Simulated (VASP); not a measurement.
Here is a VASP 6.6.1 calculation.

POSCAR

```
YV2ClO5
1.0
    3.8567183200      0.0000000000      0.0000000000
    0.0000000000      3.8372456400      0.0000000000
    0.0000000000      0.0000000000      7.4179046200
Y Cl V O
1 1 2 5
Direct
    0.0000000000      0.0000000000      0.5000000000
    0.0000000000      0.0000000000      0.0000000000
    0.5000000000      0.5000000000      0.2639900000
    0.5000000000      0.5000000000      0.7360100000
    0.5000000000      0.5000000000      0.0000000000
    0.5000000000      0.0000000000      0.3137000000
    0.5000000000      0.0000000000      0.6863000000
    0.0000000000      0.5000000000      0.3127000000
    0.0000000000      0.5000000000      0.6873000000
```

Contents of INCAR.step1:

```
SYSTEM = YV2ClO5
  ALGO = Normal
  EDIFF = 1E-4
  ENCUT = 520
  GGA = PE
  ISMEAR = -1
  LASPH = .True.
  LCHARG = .False.
  LREAL = .False.
  LWAVE = .True.
  NBANDS = 47
  NELM = 100
  PREC = Accurate
  SIGMA = 0.0327
```

INCAR.step2

```
SYSTEM = YV2ClO5
  ALGO = Normal
  EDIFF = 1E-6
  ENCUT = 520
  ISIF = 2
  ISMEAR = -1
  ISTART = 1
  LASPH = .True.
  LCHARG = .True.
  LELF = .True.
  LMIXTAU = .True.
  LREAL = .False.
  LVHAR = .True.
  LWAVE = .False.
  METAGGA = R2SCAN
  NBANDS = 47
  NELM = 100
  PREC = Accurate
  SIGMA = 0.0327
```

Contents of KPOINTS:

```
k-points
0
Gamma
  5 5 3
  0 0 0
```

Potentials or basis: VASP PAW PBE potentials, release 64 (Y_sv, Cl, V_sv, O).

The run is started by

```sh
$ cat potpaw_PBE.64/Y_sv/POTCAR potpaw_PBE.64/Cl/POTCAR potpaw_PBE.64/V_sv/POTCAR potpaw_PBE.64/O/POTCAR > POTCAR
$ cp INCAR.step1 INCAR
$ mpirun -np 1 vasp_std > vasp.out
$ cp INCAR.step2 INCAR
$ mpirun -np 1 vasp_std > vasp.out
```

Problem. Estimate the pressure.

Solution. -8.6 GPa.

Problem. What does it give for the largest force?

Solution. 3.552 eV/Å.

Problem. Estimate the band gap on the k mesh.

Solution. None (metal or under the smearing width).

Stress tensor (GPa, compression positive):
```
 -7.28   0.00   0.00
  0.00  -6.43   0.00
  0.00   0.00 -12.08
```

Caveat: the PAW data sets were made with another functional, which shifts forces and pressure a little; the run has no spin polarisation; semilocal functionals often make such compounds metallic where correlation or magnetic order opens a gap, which also shifts bond lengths. With open d or f shells a metallic result of r2SCAN can be an artefact of self-interaction; +U or a hybrid may open a gap.

Time and hardware: the r2SCAN single point behind this (9 atoms in its input) took 4.6 min (wall time) on one MPI rank of Intel Xeon Platinum 8488C (Sapphire Rapids). The host was shared with other jobs.
